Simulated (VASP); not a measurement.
Level of theory: PBEsol GGA, VASP's PBE PAW potentials (set 64) (plane waves; VASP 6.6.1). For the alloy's cell: Settings: 400 eV cut-off, 4×4×7 Γ-centred mesh, tetrahedra with Blöchl corrections, potentials In_d Sb Al.

```
end member          E (eV/atom)  V (Å³/atom)  gap (eV)
------------------  -----------  -----------  --------
AlSb (zinc blende)      -4.4335        29.34      1.13
InSb (zinc blende)      -3.8500        34.62      0.00
```

An ordered cell with a fraction 0.25 of the second end member relaxes to

```
Al3InSb4
1.0
    0.00025     6.25439     6.24971
    6.25439     0.00025     6.24971
    3.12732     3.12732     0.00000
In Sb Al
1 4 3
Direct
  0.99930   0.99930   0.00139
  0.13331   0.13331   0.23337
  0.12906   0.61281   0.25813
  0.61281   0.12906   0.25813
  0.62492   0.62492   0.25015
  0.99919   0.50104   0.99977
  0.50104   0.99919   0.99977
  0.50036   0.50036   0.99928
```

Unless said otherwise, spin-orbit coupling is left out, though it shifts the bands of the heavy elements here.

Question: Estimate the mixing energy, the deviation from a linear volume and the gap.

Answer: Its energy is -4.2787 eV/atom, so the mixing energy is 9 meV/atom. The volume of 30.56 Å³/atom lies -0.3 % from the linear mean. The cell is gapped, 0.81 eV.
